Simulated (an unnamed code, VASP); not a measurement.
## Two plane-wave programs on WSeS

INCAR

```
SYSTEM = WSeS
PREC     = Accurate       ! precision mode
ENCUT    = 520            ! plane-wave cutoff, eV
EDIFF    = 1E-7           ! SCF threshold, eV
ISMEAR   = 0              ! smearing method
SIGMA    = 0.04           ! smearing width, eV
LREAL    = .FALSE.        ! projectors in reciprocal space
LASPH    = .TRUE.         ! aspherical terms in the spheres
NELM     = 100            ! most SCF steps
ALGO     = Fast           ! electronic algorithm
ISIF     = 2              ! what is computed and relaxed
LWAVE    = .FALSE.        ! write WAVECAR
LCHARG   = .FALSE.        ! write CHGCAR
LDIPOL   = .TRUE.       
IDIPOL   = 3            
DIPOL    = 0.5 0.5 0.424
GGA      = PS             ! functional
IVDW     = 13             ! dispersion correction
NBANDS   = 20             ! bands
```

File KPOINTS:

```
regular mesh
0
G
  12 12 1
  0 0 0
```

POSCAR

```
WSeS
1.0
    3.1925110286      0.0000000000      0.0000000000
   -1.5962555143      2.7647956526      0.0000000000
    0.0000000000      0.0000000000     21.4000000000
S W Se
1 1 1
Direct
    0.6666666667      0.3333333333      0.3495911162
    0.3333333333      0.6666666667      0.4213893482
    0.6666666667      0.3333333333      0.5013992629
```

Input for the unnamed code:

```yaml
crystal:
  lattice:
    - [3.1925110286, 0.0, 0.0]
    - [-1.5962555143, 2.7647956526, 0.0]
    - [0.0, 0.0, 21.4]
  atoms:
    - { symbol: S, position: [0.6666666667, 0.3333333333, 0.3495911162] }
    - { symbol: W, position: [0.3333333333, 0.6666666667, 0.4213893482] }
    - { symbol: Se, position: [0.6666666667, 0.3333333333, 0.5013992629] }
basis:
  ecutwfc: 420
kpoints:
  mp_grid: { grid: [12, 12, 1] }
hamiltonian:
  xc: pbesol
  dispersion: d4
  pseudopotentials: { kind: paw, paw: { folder: soft_1 } }
scf:
  occupations: { method: gaussian, width: 0.04 }
  n_extra_bands: 7
  max_iter: 160
output:
  forces: true
  eigenvalues: true
  write_density: true
  write_potential: true
  elf: true
  volumetric_format: npy
efield:
  axis: 3
  dipole_correction: true
```

Alike in both runs: task single point; functional PBEsol; dispersion D4; k mesh 12 × 12 × 1; occupations gaussian, width 0.04 eV; no spin polarisation.

```csv
,VASP,unnamed code
version,VASP 6.6.1,unnamed code
potentials or method,"VASP PAW PBE potentials, release 64 (S, W_sv, Se)","scalar-relativistic, plane waves, PAW"
plane-wave cutoff (eV),520,420
valence electrons in the cell,26,36
```

VASP gave:

| Property | Result |
| --- | --- |
| gap on the k mesh at the Fermi level (eV) | 1.81 |
| least direct gap on the mesh (eV) | 1.89 |
| rms of the force components (eV/Å) | 0.008 |

Q: Which values does the unnamed code return?

A: gap on the k mesh at the Fermi level (eV): 1.80; least direct gap on the mesh (eV): 1.90; rms of the force components (eV/Å): 0.021.

Atom by atom the forces differ by 0.025 eV/Å (rms over components). The two sets of potentials don't hold the same shells in valence. The unnamed code warned: «pseudo_functional_mismatch».

Caveats: the PAW data sets were made with another functional, which shifts forces and pressure a little (VASP); spin-orbit coupling is left out, which moves the levels of the heavy elements. As with any semilocal functional, this PBEsol gap is likely too small.

Time and hardware:

|  | unnamed code | VASP |
| --- | --- | --- |
| wall time | 4.4 s | not given |
| run on | 2 threads | 1 core |
| processor | Intel Xeon 6975P-C (Granite Rapids) | Intel Xeon 6975P-C (Granite Rapids) |
| launch command | `dft run input.yaml --threads 2 --pin off --max-ram 5120MiB --backend cpu --events-out ev --progress --plain --runs-dir out` | `mpirun -np 1 vasp_std > vasp.out` |

Each time is that of a single run on a shared host, so it is rough. A run may also have computed things that aren't shown. The unnamed code was a development build. These times show the scale of the cost.
